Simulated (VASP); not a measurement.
# CePbS3 (Ima2) in VASP: single point with LDA

Aim: the single point of CePbS3 with LDA.

All numbers are computed with VASP 6.6.1; they aren't measurements. Logs are shortened: lines on timing, memory, paths and dates and some standing lists are left out, and cuts for length are marked.

### 1 The cell of the first run

The structure is orthorhombic, space group Ima2 (No. 46). Conventional cell: a = 9.980 Å, b = 7.204 Å, c = 7.210 Å, α = 90.00°, β = 90.00°, γ = 90.00°. Pb (site symmetry m) has 12 S at 2.88 to 4.31 Å and 8 Ce at 4.10 to 4.67 Å and 2 Pb at 4.64 Å within 4.7 Å. Ce (site symmetry 2) has 6 S at 2.66 to 2.67 Å within 3.5 Å. S (site symmetry m) has 2 Ce at 2.67 Å and 1 Pb at 3.00 Å within 3.5 Å. Within 4.0 Å of S (site symmetry 1) lie 2 Ce at 2.66 Å and 2 Pb at 2.88 to 2.89 Å and 9 S at 3.43 to 3.97 Å.

### 2 Single point, LDA (atoms displaced along a vibrational mode)

Input file INCAR:

```
SYSTEM = CePbS3
PREC = Accurate ; ENCUT = 520
EDIFF = 1E-6 ; ISMEAR = 0
SIGMA = 0.02 ; LREAL = .False.
LASPH = .True. ; NELM = 100
ALGO = Normal ; ISIF = 2
LWAVE = .False. ; LCHARG = .False.
GGA = CA ; NBANDS = 55
```

Input file KPOINTS:

```
regular mesh
0
Gamma
  6 6 6
  0 0 0
```

Input file POSCAR:

```
CePbS3
1.0
   -3.6049644484      4.9897772679      3.6018580187
    3.6049644484     -4.9897772679      3.6018580187
    3.6049644484      4.9897772679     -3.6018580187
Pb Ce S
2 2 6
Direct
    0.7977714465      0.0513171885      0.7535457420
    0.2022285535      0.9557742955      0.2535457420
    0.5000000000      0.4971636465     -0.0028363535
    0.0000000000      0.4971636465      0.4971636465
    0.6187416221      0.3576458123      0.2389041902
    0.3812583779      0.6201625681      0.7389041902
    0.8247660753     -0.0029233261      0.3282655845
    0.1688110893     -0.0029233261      0.6723105985
    0.1752339247      0.5034995092      0.1723105985
    0.8311889107      0.5034995092      0.8282655845
```

Potentials or basis: VASP PAW LDA potentials, release 64 (Pb_d, Ce, S).

The run is started by

```bash
> cat potpaw_LDA.64/Pb_d/POTCAR potpaw_LDA.64/Ce/POTCAR potpaw_LDA.64/S/POTCAR > POTCAR
> mpirun -np 1 vasp_std > vasp.out
```

OUTCAR:

```text
SYSTEM = CePbS3
   PREC = Accurate
   ENCUT = 520
   EDIFF = 1E-6
   ISMEAR = 0
   LREAL = .False.
   LASPH = .True.
   NELM = 100
   ISIF = 2
   GGA = CA

 ion  position               nearest neighbor table
   1  0.798  0.051  0.754-  10 2.88   9 2.88   8 2.89   7 2.89   6 3.00
   2  0.202  0.956  0.254-   8 2.88   7 2.88  10 2.89   9 2.89   5 3.00
   3  0.500  0.497  0.997-   9 2.66   7 2.66   8 2.66  10 2.66   6 2.67   5 2.67
   4  0.000  0.497  0.497-  10 2.66   8 2.66   7 2.66   9 2.66   5 2.67   6 2.67
   5  0.619  0.358  0.239-   4 2.67   3 2.67   2 3.00
   6  0.381  0.620  0.739-   3 2.67   4 2.67   1 3.00
   7  0.825  0.997  0.328-   3 2.66   4 2.66   2 2.88   1 2.89
   8  0.169  0.997  0.672-   4 2.66   3 2.66   2 2.88   1 2.89
   9  0.175  0.503  0.172-   3 2.66   4 2.66   1 2.88   2 2.89
  10  0.831  0.503  0.828-   4 2.66   3 2.66   1 2.88   2 2.89

  LATTYP: Found a body centered orthorhombic cell.
 ALAT       =     7.2037160374
 B/A-ratio  =     1.0008624520
 C/A-ratio  =     1.3853342475

  Lattice vectors:

 A1 = (   3.6049644484,  -4.9897772679,   3.6018580187)
 A2 = (  -3.6049644484,  -4.9897772679,  -3.6018580187)
 A3 = (   3.6049644484,   4.9897772679,  -3.6018580187)

Analysis of symmetry for initial positions (statically):
=====================================================================
 Subroutine PRICEL returns:
 Original cell was already a primitive cell.

 Routine SETGRP: Setting up the symmetry group for a
 body centered orthorhombic supercell.

 Subroutine GETGRP returns: Found  4 space group operations
 (whereof  2 operations were pure point group operations)
 out of a pool of  8 trial point group operations.

The static configuration has the point symmetry C_2 .
 The point group associated with its full space group is C_2v.

Analysis of symmetry for dynamics (positions and initial velocities):
=====================================================================
 Subroutine PRICEL returns:
 Original cell was already a primitive cell.

 Routine SETGRP: Setting up the symmetry group for a
 body centered orthorhombic supercell.

 Subroutine GETGRP returns: Found  4 space group operations
 (whereof  2 operations were pure point group operations)
 out of a pool of  8 trial point group operations.

The dynamic configuration has the point symmetry C_2 .
 The point group associated with its full space group is C_2v.

 Subroutine INISYM returns: Found  4 space group operations
 (whereof  2 operations are pure point group operations),
 and found     1 'primitive' translations

----------------------------------------------------------------------------------------

                                     Primitive cell

  volume of cell :     259.1605

  direct lattice vectors                    reciprocal lattice vectors
    -3.604964448  4.989777268  3.601858019     0.000000000  0.100204874  0.138817243
     3.604964448 -4.989777268  3.601858019     0.138697623  0.000000000  0.138817243
     3.604964448  4.989777268 -3.601858019     0.138697623  0.100204874  0.000000000

  length of vectors
     7.132112383  7.132112383  7.132112383     0.171205268  0.196232662  0.171108291

  position of ions in fractional coordinates (direct lattice)
     0.797771447  0.051317189  0.753545742
     0.202228553  0.955774295  0.253545742
     0.500000000  0.497163646  0.997163646
     0.000000000  0.497163646  0.497163646
     0.618741622  0.357645812  0.238904190
     0.381258378  0.620162568  0.738904190
     0.824766075  0.997076674  0.328265585
     0.168811089  0.997076674  0.672310598
     0.175233925  0.503499509  0.172310598
     0.831188911  0.503499509  0.828265585

  ion indices of the primitive-cell ions
   primitive index   ion index
                 1           1
                 2           2
                 3           3
                 4           4
                 5           5
                 6           6
                 7           7
                 8           8
                 9           9
                10          10

----------------------------------------------------------------------------------------

 KPOINTS: regular mesh

Automatic generation of k-mesh.
 Grid dimensions read from file:
 generate k-points for:    6    6    6

 Generating k-lattice:

  Cartesian coordinates                     Fractional coordinates (reciprocal lattice)
     0.000000000  0.016700812  0.023136207     0.166666667  0.000000000  0.000000000
     0.023116271  0.000000000  0.023136207     0.000000000  0.166666667  0.000000000
     0.023116271  0.016700812  0.000000000     0.000000000  0.000000000  0.166666667

  Length of vectors
     0.028534211  0.032705444  0.028518049

  Shift w.r.t. Gamma in fractional coordinates (k-lattice)
     0.000000000  0.000000000  0.000000000

 Subroutine IBZKPT returns following result:
 ===========================================

 Found     46 irreducible k-points:

 Following reciprocal coordinates:
            Coordinates               Weight
  0.000000  0.000000  0.000000      1.000000
  0.166667  0.000000  0.000000      4.000000
  0.333333 -0.000000  0.000000      4.000000
  0.500000  0.000000  0.000000      2.000000
  0.000000  0.166667  0.000000      4.000000
  0.166667  0.166667  0.000000      8.000000
[... 16 lines left out ...]
 -0.166667  0.166667  0.166667      2.000000
  0.166667  0.333333  0.166667      4.000000
 [... further k-points ...]
   k-points           NKPTS =     46   k-points in BZ     NKDIM =     46   number of bands    NBANDS=     55
   number of dos      NEDOS =    301   number of ions     NIONS =     10
   total plane-waves  NPLWV = 157464
   dimension x,y,z NGX =    54 NGY =   54 NGZ =   54
   dimension x,y,z NGXF=   108 NGYF=  108 NGZF=  108
   ions per type =               2   2   6
   NGX,Y,Z   is equivalent  to a cutoff of  12.59, 12.59, 12.59 a.u.
   NGXF,Y,Z  is equivalent  to a cutoff of  25.17, 25.17, 25.17 a.u.
 SYSTEM =  CePbS3
   PREC   = accura    normal or accurate (medium, high low for compatibility)
   ISTART =      0    job   : 0-new  1-cont  2-samecut
   ICHARG =      2    charge: 1-file 2-atom 10-const
   ISPIN  =      1    spin polarized calculation?
   LNONCOLLINEAR =      F non collinear calculations
   LSORBIT =      F    spin-orbit coupling
   LASPH  =      T    aspherical Exc in radial PAW
   ENCUT  =  520.0 eV  38.22 Ry    6.18 a.u.  13.26 13.26 13.26*2*pi/ulx,y,z
   NELM   =    100;   NELMIN=  2; NELMDL= -5     # of ELM steps
   EDIFF  = 0.1E-05   stopping-criterion for ELM
   LREAL  =      F    real-space projection
   EDIFFG = 0.1E-04   stopping-criterion for IOM
   NSW    =      0    number of steps for IOM
   IBRION =     -1    ionic relax: 0-MD 1-quasi-New 2-CG
   NFREE  =      0    steps in history (QN), initial steepest desc. (CG)
   ISIF   =      2    stress and relaxation
   ISYM   =      2    0-nonsym 1-usesym 2-fastsym
   POTIM  = 0.5000    time-step for ionic-motion
   TEBEG  =    0.0;   TEEND  =   0.0 temperature during run
   PSTRESS=    0.0 pullay stress
   NELECT =      88.0000    total number of electrons
   NUPDOWN=      -1.0000    fix difference up-down
   EMIN   =  10.00;   EMAX   =-10.00  energy-range for DOS
   EFERMI =   0.00;   METHOD = LEGACY
   ISMEAR =     0;   SIGMA  =   0.02  broadening in eV -4-tet -1-fermi 0-gaus
   EFERMI_NEDOS =   21; number of points for ismear=-14 and -15
   IALGO  =     38    algorithm
   IMIX   =      4    mixing-type and parameters
     AMIX     =   0.40;   BMIX     =  1.00
     AMIX_MAG =   1.60;   BMIX_MAG =  1.00
  volume/ion in A,a.u.               =      25.92       174.89
  Fermi-wavevector in a.u.,A,eV,Ry     =   1.142123  2.158299 17.748046  1.304445
  Thomas-Fermi vector in A             =   2.278821
   LORBIT       =      0    0 simple, 1 ext, 2 COOP (PROOUT), +10 PAW based schemes
   GGA     = CA    functional components
   LHFCALC =     F    Hartree Fock is set to
   AEXX    =    0.0000 exact exchange contribution
   IVDW    =     0    specifies the selected vdW correction
   LEPSILON=     F    determine dielectric tensor
   LRPA    =     F    only Hartree local field effects (RPA)
 non-spin polarized calculation
 Gauss-broadening in eV      SIGMA  =   0.02
  energy-cutoff  :      520.00
  volume of cell :      259.16
 maximum number of plane-waves:      7022
 NGX is ok and might be reduce to    54
   NGX = 27   NGY = 27   NGZ = 27

 number of electron      87.9999998 magnetization

 Free energy of the ion-electron system (eV)
  ---------------------------------------------------
  ext. energy  EPLUGINS =         0.00000000
  ---------------------------------------------------
  free energy    TOTEN  =       -61.60721063 eV

  energy without entropy =      -61.60721063  energy(sigma->0) =      -61.60721063

 E-fermi :   4.3045     XC(G=0):  -9.8236

 val. band max:        4.1183603894   @ k =   0.1667   0.0000   0.0000
 cond. band min:       5.0334783973   @ k =   0.0000   0.5000   0.0000
 fundamental gap:      0.9151180080
 Fermi energy:         4.3045441355

 k-point     1 :       0.0000    0.0000    0.0000
  band No.  band energies     occupation
      1     -29.2055      2.00000
      2     -29.1968      2.00000
      3     -12.6377      2.00000
      4     -12.5394      2.00000
      5     -12.4482      2.00000
      6     -12.2961      2.00000
[... 47 lines left out ...]
     54       5.5239      0.00000
     55       5.5978      0.00000

 k-point     2 :       0.1667    0.0000    0.0000
  band No.  band energies     occupation
      1     -29.2049      2.00000
      2     -29.1974      2.00000
      3     -12.6180      2.00000
      4     -12.5210      2.00000
      5     -12.4340      2.00000
      6     -12.3182      2.00000
[... 47 lines left out ...]
     54       5.4886      0.00000
     55       5.5030      0.00000
[... 1216 lines left out ...]
     54       5.3521      0.00000
     55       5.4979      0.00000

 k-point    24 :       0.1667    0.3333    0.1667
  band No.  band energies     occupation
      1     -29.2019      2.00000
      2     -29.2003      2.00000
      3     -12.6015      2.00000
      4     -12.5924      2.00000
      5     -12.3678      2.00000
      6     -12.2647      2.00000
[... 47 lines left out ...]
     54       5.4136      0.00000
     55       5.5651      0.00000

 [... further k-points ...]

------------------------ aborting loop because EDIFF is reached ----------------------------------------

  FORCE on cell =-STRESS in cart. coord.  units (eV):
  Direction    XX          YY          ZZ          XY          YZ          ZX
  --------------------------------------------------------------------------------------
  -------------------------------------------------------------------------------------
  Total        0.0415953      0.0804040      0.1040806      0.0000000      0.0000000      0.0000000
  in kB        0.2571501      0.4970724      0.6434451      0.0000000      0.0000000      0.0000000
  external PRESSURE =       0.4658892 kB  Pullay stress =       0.0000000 kB

 VOLUME and BASIS-vectors are now :
 -----------------------------------------------------------------------------
  energy-cutoff  :      520.00
  volume of cell :      259.16
      direct lattice vectors                 reciprocal lattice vectors
    -3.604964448  4.989777268  3.601858019     0.000000000  0.100204874  0.138817243
     3.604964448 -4.989777268  3.601858019     0.138697623  0.000000000  0.138817243
     3.604964448  4.989777268 -3.601858019     0.138697623  0.100204874  0.000000000

 POSITION                                       TOTAL-FORCE (eV/Angst)
 -----------------------------------------------------------------------------------
      0.02556      7.48467      0.34413         0.037443     -0.000000     -0.008439
      3.63053     -2.49489      3.25773         0.037443     -0.000000      0.008439
      3.58451      4.98978      0.00000        -0.020189      0.000000     -0.000000
      3.58451      0.00000      0.00000        -0.020189      0.000000     -0.000000
     -0.08000      2.49489      2.65631        -0.018083     -0.000000      0.001697
      3.52496      2.49489      0.94555        -0.018083      0.000000     -0.001697
      1.80456      0.77818      5.37965         0.000414     -0.000888     -0.004992
      5.40952     -0.77818      1.77779         0.000414      0.000888     -0.004992
      1.80456     -0.77818      1.82406         0.000414      0.000888      0.004992
      1.80456      5.76796      1.82406         0.000414     -0.000888      0.004992
 -----------------------------------------------------------------------------------
    total drift:                               -0.000409      0.000000     -0.000000

  FREE ENERGIE OF THE ION-ELECTRON SYSTEM (eV)
  ---------------------------------------------------
  free  energy   TOTEN  =       -61.6072106277 eV

  energy  without entropy=      -61.6072106277  energy(sigma->0) =      -61.60721063
```

Wall time 38 min (1 thread of AMD EPYC 7R13 (Zen 3), shared host); peak memory 0.69 GiB.

Results:

- Free energy: -61.6072 eV
- Pressure: 0.0 GPa
- Largest force: 0.038 eV/Å
- Band gap on the k mesh: 0.92 eV (least direct gap 1.02 eV)

Forces on the atoms (eV/Å):
```
Pb   0.037  0.000 -0.008
Pb   0.037  0.000  0.008
Ce  -0.020  0.000  0.000
Ce  -0.020  0.000  0.000
S   -0.018  0.000  0.002
S   -0.018  0.000 -0.002
S    0.000 -0.001 -0.005
S    0.000  0.001 -0.005
S    0.000  0.001  0.005
S    0.000 -0.001  0.005
```

Caveat: the cell differs from its parent crystal (atoms displaced along a vibrational mode); spin-orbit coupling is left out, which moves the levels of the heavy elements. A k mesh can miss the band edges.
